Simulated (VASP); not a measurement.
Data:

```yaml
crystal:
  lattice:
    - [6.02970, 0.00000, 0.00000]
    - [0.00000, 6.02970, 0.00000]
    - [0.00000, 0.00000, 6.02970]
  atoms:
    - { symbol: As, position: [0.61700, 0.88300, 0.11700] }
    - { symbol: As, position: [0.11700, 0.61700, 0.88300] }
    - { symbol: As, position: [0.61700, 0.61700, 0.61700] }
    - { symbol: As, position: [0.38300, 0.38300, 0.38300] }
    - { symbol: As, position: [0.88300, 0.11700, 0.61700] }
    - { symbol: As, position: [0.88300, 0.38300, 0.11700] }
    - { symbol: As, position: [0.11700, 0.88300, 0.38300] }
    - { symbol: As, position: [0.38300, 0.11700, 0.88300] }
    - { symbol: Pt, position: [0.00000, 0.50000, 0.50000] }
    - { symbol: Pt, position: [0.50000, 0.00000, 0.50000] }
    - { symbol: Pt, position: [0.00000, 0.00000, 0.00000] }
    - { symbol: Pt, position: [0.50000, 0.50000, 0.00000] }
```

All values below come from LDA (Ceperley-Alder, Perdew-Zunger), VASP's LDA PAW potentials (set 64) (plane waves; VASP). Settings: 300 eV cut-off, 3×3×3 Γ-centred mesh, Gaussian smearing of 0.020 eV, potentials As Pt.

At this cut-off the stress carries a Pulay error, which pulls relaxed volumes low.

Q: Give the stress tensor in GPa (positive for a compressed cell).

A: 
```
-6.09   0.00   0.00
 0.00  -6.09   0.00
 0.00   0.00  -6.09
```
The pressure is its mean diagonal, -6.09 GPa.

The structure is a typed PtAs2 crystal. The cell was not relaxed at this level.
